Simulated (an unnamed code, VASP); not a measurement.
## Ta2WCS2F2 (2H-WS2 under Ta2CF2 MXene, AA'): VASP beside the unnamed code

Wanted: the spread between two codes on one cell, functional and k mesh. The cell is taken from a series of runs on this material, whose earlier steps may have relaxed, scaled, displaced or heated it; both programs get it as it stands.

Calculated with the unnamed code; plane waves, with VASP 6.6.1 beside it; PBE with D3(BJ) and PBE, spin-orbit coupling.

**1. The starting structure**

The cell holds 8 atoms: 2 S, 1 W, 2 F, 2 Ta and 1 C. Cell: a = 3.174 Å, b = 3.174 Å, c = 28.829 Å, α = 90.0°, β = 90.0°, γ = 120.0°. Vacuum lies along c.

**2. VASP: single point, PBE with D3(BJ)**

With cell and atoms fixed, the geometry can't cause a difference; cores, projectors, grids and the points listed under the comparison can.

Lines of VASP's logs that name or quote its potential files are left out.

INCAR reads:

```
SYSTEM = Ta2WCS2F2
PREC = Accurate
ENCUT = 520
EDIFF = 1E-06
NELM = 120
ISMEAR = -1
SIGMA = 0.05
LREAL = .FALSE.
ALGO = Normal
GGA = PE
IVDW = 12
NBANDS = 37
LASPH = .TRUE.
LORBIT = 11
LWAVE = .FALSE.
LCHARG = .FALSE.
ISIF = 2
LDIPOL = .TRUE.
IDIPOL = 3
DIPOL = 0.5 0.5 0.517
LVHAR = .TRUE.
GGA_COMPAT = .FALSE.
NELMDL = -8
KPAR = 2
```

POSCAR reads:

```
Ta2WCS2F2
1.0
    3.1735724313      0.0000000000      0.0000000000
   -1.5867862157      2.7483943463      0.0000000000
    0.0000000000      0.0000000000     28.8294066138
S W F Ta C
2 1 2 2 1
Direct
    0.3333333333      0.6666666667      0.3121812433
    0.3333333333      0.6666666667      0.4210159360
    0.0000000000      0.0000000000      0.3666634704
    0.0000000000      0.0000000000      0.5144003906
    0.6666666667      0.3333333333      0.6878187567
    0.6666666667      0.3333333333      0.5627567943
    0.0000000000      0.0000000000      0.6388286526
    0.3333333333      0.6666666667      0.6008417440
```

KPOINTS reads:

```
Automatic mesh
0
Gamma
18 18 1
0 0 0
```

The projector-augmented-wave data sets are S, W, F, Ta_pv and C (PBE family, release 64).

Command:

```
$ mpirun -np 2 vasp_std
```

Numbers of over 12 decimals in the logs are rounded to 6 here.

Log:

```text
[banner, memory and clock lines left out]
running    2 mpi-ranks, on    1 nodes
 distrk:  each k-point on    1 cores,    2 groups
 distr:  one band on    1 cores,    1 groups

 POSCAR found type information on POSCAR S W F TaC
 POSCAR found :  5 types and       8 ions
 LDA part: xc-table for (Slater+PW92), standard interpolation
 POSCAR, INCAR and KPOINTS ok, starting setup
 FFT: planning ... GRIDC
 FFT: planning ... GRID_SOFT
 FFT: planning ... GRID
 WAVECAR not read
 entering main loop
       N       E                     dE             d eps       ncg     rms          rms(c)
DAV:   1     0.491327918881E+03    0.49133E+03   -0.29093E+04  3066   0.135E+03
DAV:   2    -0.303396137207E+02   -0.52167E+03   -0.50930E+03  3430   0.347E+02
DAV:   3    -0.747305284302E+02   -0.44391E+02   -0.43826E+02  3309   0.992E+01
DAV:   4    -0.761498498926E+02   -0.14193E+01   -0.14107E+01  3796   0.177E+01
DAV:   5    -0.761853946645E+02   -0.35545E-01   -0.35477E-01  3554   0.264E+00
DAV:   6    -0.761866687922E+02   -0.12741E-02   -0.12731E-02  3967   0.487E-01
DAV:   7    -0.761867065686E+02   -0.37776E-04   -0.37770E-04  3599   0.799E-02
DAV:   8    -0.761867083798E+02   -0.18112E-05   -0.18111E-05  3612   0.162E-02    0.427E+01
DAV:   9    -0.682053266042E+02    0.79814E+01   -0.39013E+01  3512   0.286E+01    0.181E+01
DAV:  10    -0.681001405453E+02    0.10519E+00   -0.48223E+00  3608   0.111E+01    0.787E+00
DAV:  11    -0.679818487914E+02    0.11829E+00   -0.10324E+00  3823   0.668E+00    0.206E+00
DAV:  12    -0.680647745979E+02   -0.82926E-01   -0.10634E+00  3682   0.709E+00    0.169E+00
DAV:  13    -0.679439116318E+02    0.12086E+00   -0.64735E-01  3771   0.409E+00    0.367E-01
DAV:  14    -0.679435650618E+02    0.34657E-03   -0.22381E-02  3426   0.819E-01    0.266E-01
[...]
DAV:  22    -0.679434412071E+02   -0.95122E-04   -0.55588E-06  3087   0.104E-02    0.596E-03
DAV:  23    -0.679434859805E+02   -0.44773E-04   -0.50464E-06  3116   0.111E-02    0.157E-03
DAV:  24    -0.679435077529E+02   -0.21772E-04   -0.71054E-07  2300   0.438E-03    0.169E-03
DAV:  25    -0.679435259970E+02   -0.18244E-04   -0.42622E-07  2365   0.312E-03    0.144E-03
DAV:  26    -0.679435311590E+02   -0.51620E-05   -0.22475E-07  2092   0.245E-03    0.455E-04
DAV:  27    -0.679435341169E+02   -0.29579E-05   -0.18484E-07  2196   0.164E-03    0.510E-04
DAV:  28    -0.679435362901E+02   -0.21732E-05   -0.87348E-08  2047   0.109E-03    0.551E-04
DAV:  29    -0.679435372413E+02   -0.95115E-06   -0.38953E-08  1994   0.958E-04
   1 F= -.70225170E+02 E0= -.70220493E+02  d E =-.935405E-02
```

Hardware: 2 MPI ranks of AMD EPYC 9R45 (Zen 5), shared host.

OUTCAR, selected parts (step 2):

```text
ion  position               nearest neighbor table
   1  0.333  0.667  0.312-   3 2.41   3 2.41   3 2.41
   2  0.333  0.667  0.421-   3 2.41   3 2.41   3 2.41
   3  0.000  0.000  0.367-   2 2.41   2 2.41   2 2.41   1 2.41   1 2.41   1 2.41
   4  0.000  0.000  0.514-   6 2.30   6 2.30   6 2.30
   5  0.667  0.333  0.688-   7 2.31   7 2.31   7 2.31
   6  0.667  0.333  0.563-   8 2.14   8 2.14   8 2.14   4 2.30   4 2.30   4 2.30   7 2.86   7 2.86
                             7 2.86
   7  0.000  0.000  0.639-   8 2.13   8 2.13   8 2.13   5 2.31   5 2.31   5 2.31   6 2.86   6 2.86
                             6 2.86
   8  0.333  0.667  0.601-   7 2.13   7 2.13   7 2.13   6 2.14   6 2.14   6 2.14

  LATTYP: Found a hexagonal cell.
 ALAT       =     3.1735724313
 C/A-ratio  =     9.0842125831

 Subroutine GETGRP returns: Found  6 space group operations
 (whereof  6 operations were pure point group operations)

The static configuration has the point symmetry C_3v.

 Found     37 irreducible k-points:

   k-points           NKPTS =     37   k-points in BZ     NKDIM =     37   number of bands    NBANDS=     37

   dimension x,y,z NGX =    24 NGY =   24 NGZ =  216
   dimension x,y,z NGXF=    48 NGYF=   48 NGZF=  432

   ENCUT  =  520.0 eV  38.22 Ry    6.18 a.u.   5.90  5.90 53.60*2*pi/ulx,y,z

   NELECT =      58.0000    total number of electrons

 k-points in reciprocal lattice and weights: Automatic mesh
   0.00000000  0.00000000  0.00000000       0.003
   0.05555556  0.00000000  0.00000000       0.019
   0.11111111  0.00000000  0.00000000       0.019
   0.16666667  0.00000000  0.00000000       0.019
   0.22222222 -0.00000000  0.00000000       0.019
   0.27777778  0.00000000  0.00000000       0.019
   0.33333333  0.00000000  0.00000000       0.019
   0.38888889  0.00000000  0.00000000       0.019
   0.44444444 -0.00000000  0.00000000       0.019
[...]
0.33333333  0.27777778  0.00000000       0.037
   0.33333333  0.33333333  0.00000000       0.006

 dipolmoment           0.000000      0.000000     -0.002699 electrons x Angstroem

 average (electrostatic) potential at core
       1 -92.1724       2 -92.1798       3 -46.4323       4 -81.4482       5 -81.3356
       6 -43.1198       7 -43.1116       8 -54.8276

 E-fermi :   1.0306

 k-point     1 :       0.0000    0.0000    0.0000
  band No.  band energies     occupation
    ...
     26      -2.3174      2.00000
     27      -0.7809      2.00000
     28      -0.7209      2.00000
     29      -0.7209      2.00000
     30       0.3603      2.00000
     31       1.7146      0.00000
     32       2.1912      0.00000
     33       2.1912      0.00000
     34       2.3138      0.00000
     35       2.3138      0.00000
    ...

 k-point     2 :       0.0556    0.0000    0.0000
  band No.  band energies     occupation
    ...
     26      -2.1825      2.00000
     27      -0.8435      2.00000
     28      -0.7985      2.00000
     29      -0.6473      2.00000
     30       0.3756      2.00000
     31       1.8623      0.00000
     32       2.1384      0.00000
     33       2.1891      0.00000
     34       2.2153      0.00000
     35       2.2805      0.00000
    ...

 k-point     3 :       0.1111    0.0000    0.0000
  band No.  band energies     occupation
    ...
     26      -2.0668      2.00000
     27      -1.1302      2.00000
     28      -0.8972      2.00000
     29      -0.4322      2.00000
     30       0.4221      1.99999
     31       1.8281      0.00000
     32       1.9666      0.00000
     33       2.0554      0.00000
     34       2.1662      0.00000
     35       2.2899      0.00000
    ...

 Edisp (eV)   -2.28163

  Total      -0.10643    -0.10643    -0.05124     0.00000    -0.00000     0.00000
  in kB      -0.67815    -0.67815    -0.32649     0.00000    -0.00000     0.00000
  external pressure =       -0.56 kB  Pullay stress =        0.00 kB

  energy-cutoff  :      520.00
  volume of cell :      251.46
      direct lattice vectors                 reciprocal lattice vectors
     3.173572431  0.000000000  0.000000000     0.315102309  0.181924403  0.000000000
    -1.586786216  2.748394346  0.000000000     0.000000000  0.363848806  0.000000000
     0.000000000  0.000000000 28.829406614     0.000000000  0.000000000  0.034686805

 POSITION                                       TOTAL-FORCE (eV/Angst)
 -----------------------------------------------------------------------------------
     -0.00000      1.83226      9.00000         0.000000     -0.000000      0.057047
     -0.00000      1.83226     12.13764        -0.000000      0.000000     -0.055273
      0.00000      0.00000     10.57069        -0.000000      0.000000     -0.002759
      0.00000      0.00000     14.82986        -0.000000      0.000000     -0.035475
      1.58679      0.91613     19.82941         0.000000      0.000000      0.016818
      1.58679      0.91613     16.22394        -0.000000     -0.000000     -0.050567
      0.00000      0.00000     18.41705        -0.000000      0.000000      0.071226
     -0.00000      1.83226     17.32191         0.000000     -0.000000     -0.001016
 -----------------------------------------------------------------------------------
    total drift:                               -0.000000      0.000000      0.001467

  FREE ENERGIE OF THE ION-ELECTRON SYSTEM (eV)
  ---------------------------------------------------
  free  energy   TOTEN  =       -70.2251698701 eV

  energy  without entropy=      -70.2158158208  energy(sigma->0) =      -70.22049285

 vacuum level on the upper side and lower side of the slab         4.919         4.976

 total charge
# of ion       s       p       d       tot
------------------------------------------
    1        1.359   2.360   0.000   3.719
    2        1.359   2.364   0.000   3.724
    3        0.564   0.709   4.239   5.511
    4        1.740   4.335   0.000   6.074
    5        1.738   4.331   0.000   6.069
    6        0.283   6.193   2.508   8.985
    7        0.283   6.192   2.506   8.982
    8        0.868   1.646   0.000   2.514
--------------------------------------------------
tot          8.195  28.130   9.253  45.578

[... 3 further parts left out ...]
```

This run has no spin polarisation, so a moment on W, if there is one, isn't seen. The data set W keeps the semicore shell frozen, which is cheaper and a little less accurate.

[end of part 1 of 2]

[Lines on the potential files, build, host, timing and source positions are cut from VASP's logs without a mark.]

[Logs are printed without paths, hosts, clocks, repeated set-up lines and the standing remarks that a program may print on its own settings, such as how far it seeks lower states.]

[Hosts, paths, dates, database ids (printed as entryN), source tags and the programs' standing remarks are cut or masked in the printed files.]

[VASP runs that did not converge can be left out without a line of their own.]
